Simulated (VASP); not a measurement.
All values below come from PBE GGA, VASP's PBE PAW potentials (set 64) (plane waves; VASP 6.6.1).

VASP input:

**KPOINTS**
```
Automatic mesh
0
Gamma
9 9 8
0 0 0
```

### INCAR
```
SYSTEM  =  Ga
PREC  =  Accurate; ENCUT  =  500; LREAL  =  .FALSE.
LASPH  =  .TRUE.
EDIFF  =  1E-6; NELM  =  100; ALGO  =  Normal
LMAXMIX  =  4
ISMEAR  =  1; SIGMA  =  0.1
GGA  =  PE
IBRION  =  2; NSW  =  40; ISIF  =  3
EDIFFG  =  -0.02; PSTRESS  =  300
LWAVE  =  .FALSE.; LCHARG  =  .FALSE.
```

File POSCAR:
```
Ga
1
    2.0553302089    -3.5688814849    -0.0000000000
    2.0553302089     3.5688814849     0.0000000000
    0.0000000000    -0.0000000000     4.1411423095
Ga
4
Direct
  0.1536396816   0.8463603184   0.9184281158
  0.3463603184   0.6536396816   0.4184281158
  0.6536396816   0.3463603184   0.5815718842
  0.8463603184   0.1536396816   0.0815718842
```

POTCAR, in this order: Ga_d (PBE.64 set). Program: vasp_std.

Output

File OSZICAR:
```
       N       E                     dE             d eps       ncg     rms          rms(c)
DAV:   1     0.352379924780E+03    0.35238E+03   -0.25341E+04  8053   0.334E+03
DAV:   2     0.288700094716E+02   -0.32351E+03   -0.31773E+03  8017   0.561E+02
DAV:   3    -0.919869890225E+01   -0.38069E+02   -0.37754E+02  8555   0.155E+02
DAV:   4    -0.103086518596E+02   -0.11100E+01   -0.11000E+01  8940   0.307E+01
DAV:   5    -0.103316734070E+02   -0.23022E-01   -0.23020E-01  9462   0.443E+00    0.343E+00
DAV:   6    -0.102139038465E+02    0.11777E+00   -0.28963E-01  9407   0.900E+00    0.182E+00
DAV:   7    -0.101802398724E+02    0.33664E-01   -0.79102E-02 10832   0.379E+00    0.375E-01
DAV:   8    -0.101775001022E+02    0.27398E-02   -0.21754E-02  8527   0.179E+00    0.536E-02
DAV:   9    -0.101776943372E+02   -0.19424E-03   -0.17391E-03  8832   0.518E-01    0.308E-02
DAV:  10    -0.101776935385E+02    0.79868E-06   -0.42188E-04  9229   0.281E-01    0.745E-03
DAV:  11    -0.101776938755E+02   -0.33696E-06   -0.48153E-05  9029   0.892E-02    0.339E-03
DAV:  12    -0.101776941861E+02   -0.31059E-06   -0.75988E-06  9507   0.247E-02
   1 F= 0.11979122E+01 E0= 0.11979378E+01  d E =0.119791E+01
       N       E                     dE             d eps       ncg     rms          rms(c)
DAV:   1    -0.101748499887E+02    0.28439E-02   -0.13450E-01  9381   0.267E+00    0.408E-01
DAV:   2    -0.101724788945E+02    0.23711E-02   -0.75270E-03  8460   0.141E+00    0.242E-01
DAV:   3    -0.101710273702E+02    0.14515E-02   -0.22717E-03 11942   0.669E-01    0.187E-02
DAV:   4    -0.101711082977E+02   -0.80928E-04   -0.82186E-04  8009   0.287E-01    0.135E-02
DAV:   5    -0.101711089375E+02   -0.63978E-06   -0.29491E-05 10869   0.534E-02    0.752E-03
DAV:   6    -0.101711081365E+02    0.80104E-06   -0.18121E-06  6064   0.328E-02
   2 F= 0.11972207E+01 E0= 0.11972706E+01  d E =-.691452E-03
       N       E                     dE             d eps       ncg     rms          rms(c)
DAV:   1    -0.101683840990E+02    0.27248E-02   -0.33213E-02  9395   0.133E+00    0.203E-01
DAV:   2    -0.101678041570E+02    0.57994E-03   -0.18776E-03  8460   0.705E-01    0.120E-01
DAV:   3    -0.101674474116E+02    0.35675E-03   -0.55540E-04 11937   0.332E-01    0.927E-03
DAV:   4    -0.101674674070E+02   -0.19995E-04   -0.20260E-04  8009   0.142E-01    0.669E-03
DAV:   5    -0.101674675790E+02   -0.17207E-06   -0.70222E-06  8832   0.263E-02
   3 F= 0.11972004E+01 E0= 0.11972512E+01  d E =-.711793E-03
       N       E                     dE             d eps       ncg     rms          rms(c)
DAV:   1    -0.101724907385E+02   -0.50233E-02   -0.12691E-01  9304   0.249E+00    0.408E-01
DAV:   2    -0.101700719490E+02    0.24188E-02   -0.58699E-03  8445   0.123E+00    0.248E-01
DAV:   3    -0.101686414118E+02    0.14305E-02   -0.28381E-03 12535   0.761E-01    0.202E-02
DAV:   4    -0.101686977305E+02   -0.56319E-04   -0.82787E-04  8121   0.319E-01    0.148E-02
DAV:   5    -0.101686956749E+02    0.20556E-05   -0.54279E-05  9781   0.640E-02    0.538E-03
DAV:   6    -0.101686957051E+02   -0.30192E-07   -0.47737E-06  6927   0.244E-02
   4 F= 0.11970427E+01 E0= 0.11970941E+01  d E =-.157635E-03
       N       E                     dE             d eps       ncg     rms          rms(c)
DAV:   1    -0.101688612198E+02   -0.16554E-03   -0.15630E-02  9297   0.871E-01    0.143E-01
DAV:   2    -0.101685609974E+02    0.30022E-03   -0.71004E-04  8473   0.429E-01    0.868E-02
DAV:   3    -0.101683848920E+02    0.17611E-03   -0.35432E-04 12619   0.267E-01    0.717E-03
DAV:   4    -0.101683914301E+02   -0.65380E-05   -0.99371E-05  8107   0.111E-01    0.513E-03
DAV:   5    -0.101683913167E+02    0.11330E-06   -0.55946E-06  7159   0.237E-02
   5 F= 0.11969857E+01 E0= 0.11970370E+01  d E =-.214704E-03
```

### OUTCAR
```
------------------------ aborting loop because EDIFF is reached ----------------------------------------
  FORCE on cell =-STRESS in cart. coord.  units (eV):
  Direction    XX          YY          ZZ          XY          YZ          ZX
  --------------------------------------------------------------------------------------
  Total       11.4236393     11.4047523     11.3699710      0.0000000     -0.0000000      0.0000000
  in kB      301.5378891    301.0393492    300.1212646      0.0000000     -0.0000000      0.0000000
  external PRESSURE =       0.8995009 kB  Pullay stress =     300.0000000 kB
  volume of cell :       60.70
      direct lattice vectors                 reciprocal lattice vectors
     2.046028344 -3.565033852 -0.000000000     0.244375891 -0.140251123  0.000000000
     2.046028344  3.565033852  0.000000000     0.244375891  0.140251123 -0.000000000
     0.000000000  0.000000000  4.160714090     0.000000000 -0.000000000  0.240343359
 POSITION                                       TOTAL-FORCE (eV/Angst)
 -----------------------------------------------------------------------------------
      2.04603      2.46705      3.82356         0.000000      0.009181      0.013878
      2.04603      1.09798      1.74320         0.000000     -0.009181      0.013878
      2.04603     -1.09798      2.41751         0.000000      0.009181     -0.013878
      2.04603     -2.46705      0.33716         0.000000     -0.009181     -0.013878
 -----------------------------------------------------------------------------------
    total drift:                                0.000000      0.000000     -0.000000
  FREE ENERGIE OF THE ION-ELECTRON SYSTEM (eV)
  ---------------------------------------------------
  free  energy   TOTEN  =       -10.1683913167 eV

  energy  without entropy=      -10.1682373664  energy(sigma->0) =      -10.16834000
  enthalpy is  TOTEN    =         1.1969856632 eV   P V=       11.3653769799

 reached required accuracy - stopping structural energy minimisation
```
(Selected blocks of OUTCAR.)

### CONTCAR
```
Ga
   1.00000000000000
     2.0460283441279183   -3.5650338524191501   -0.0000000000000000
     2.0460283441279183    3.5650338524191501    0.0000000000000000
     0.0000000000000000    0.0000000000000000    4.1607140896909289
  Ga
     4
Direct
     0.1539935247519485    0.8460064752480515    0.9189668827641541
     0.3460064752480514    0.6539935247519485    0.4189668827641541
     0.6539935247519485    0.3460064752480514    0.5810331172358459
     0.8460064752480515    0.1539935247519485    0.0810331172358460
```

The compound is Ga in the alpha structure. This run relaxes it under an external pressure of 30 GPa, where real gallium has long since changed to denser phases, so the cell is a hypothetical continuation of the ambient-pressure phase. Symmetry was kept, so distortions that lower it aren't found.
